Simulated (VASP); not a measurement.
VASP runs on P (atoms displaced from the space group 64 structure) share one base input (PBE GGA, plane waves, VASP's PBE PAW potentials (set 64)) and change the settings named in each case.

### KPOINTS
```
Regular mesh
0
G
  6 6 5
```

INCAR:
```
SYSTEM  =  P
EDIFF  =  1E-6   # SCF stop (eV)
LWAVE  =  .FALSE.
ENCUT  =  400
PREC  =  Accurate
ISIF  =  2
GGA  =  PE   # PBE
LCHARG  =  .FALSE.
ISMEAR  =  0
LASPH  =  .TRUE.   # aspherical one-centre terms
ALGO  =  Normal   # blocked Davidson
LREAL  =  .FALSE.   # projection in real space or not
NELM  =  100   # most electronic steps
SIGMA  =  0.05   # width (eV)
```

**POSCAR**
```
P
1
    1.6623170000    -5.1282310000     0.0000000000
    1.6623170000     5.1282310000     0.0000000000
    0.0000000000     0.0000000000     4.4100630000
P
4
Direct
  0.1017000000   0.8983000000   0.9194000000
  0.3983000000   0.6017000000   0.4194000000
  0.6017000000   0.3983000000   0.5806000000
  0.9054840000   0.1088840000   0.0806000000
```

POTCAR, in this order: P (PBE.64 set). Program: vasp_std.

| change | E(σ→0) (eV/atom) | plane waves |
|---|---|---|
| base run | -5.3548 | 1394 |
| PREC = Low | -5.3548 | 1394 |
| PREC = Normal | -5.3548 | 1394 |
| PREC = Single | -5.3548 | 1394 |
| ADDGRID = .TRUE. | -5.3548 | 1394 |
| LASPH = .FALSE. | -5.3513 | 1394 |
| LREAL = Auto | -5.3553 | 1394 |

Left out are runs that ran out of time, are held back, or changed the cell or the kind of run, fixed moments of cells without a moment, rows past the twelfth, gaps on odd meshes, pressures of charged cells and columns that move by less than the noise.

The compound is P in the black structure. The cell was not relaxed at this level, it is distorted from the ideal structure.
